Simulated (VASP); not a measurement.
A convergence study with VASP on Mg₂Si (antifluorite): one setting is varied, all else stays as given below, so the limit is that of these other settings. Each run relaxes cell and ions from the cell shown.

```xyz
3
Lattice="0.0000 3.1750 3.1750 3.1750 0.0000 3.1750 3.1750 3.1750 0.0000" Properties=species:S:1:pos:R:3 pbc="T T T"
Mg     1.5875     1.5875     1.5875
Mg     4.7625     4.7625     4.7625
Si     0.0000     0.0000     0.0000
```

Method: PBEsol GGA, VASP's PBE PAW potentials (set 64) (plane waves; VASP). The tightest run used: 550 eV cut-off, 10×10×10 Γ-centred mesh, Gaussian smearing of 0.050 eV, potentials Mg Si.

Problem. The settings run are 2×2×2 mesh; 3×3×3 mesh; 4×4×4 mesh; 5×5×5 mesh; 6×6×6 mesh; 7×7×7 mesh; 8×8×8 mesh; 9×9×9 mesh; 10×10×10 mesh. From which on does the relaxed volume stay within 0.02 Å³/atom of the tightest run?

Solution. From 4×4×4 mesh on: it is off by 0.019 there and by no more than 0.02 in any finer run, while 3×3×3 mesh is off by 0.057.
```
setting        relaxed volume (Å³/atom)  E (eV/atom)  irreducible k-points  difference judged (Å³/atom)
-------------  ------------------------  -----------  --------------------  ---------------------------
2×2×2 mesh                       21.296      -2.5387                     3                        0.213
3×3×3 mesh                       21.140      -3.0490                     4                        0.057
4×4×4 mesh                       21.064      -3.1687                     8                        0.019
5×5×5 mesh                       21.075      -3.2045                    10                        0.008
6×6×6 mesh                       21.074      -3.2167                    16                        0.008
7×7×7 mesh                       21.080      -3.2212                    20                        0.003
8×8×8 mesh                       21.081      -3.2230                    29                        0.002
9×9×9 mesh                       21.083      -3.2238                    35                        0.000
10×10×10 mesh                    21.083      -3.2241                    47                        0.000
```

The compound is Mg2Si in the antifluorite structure.
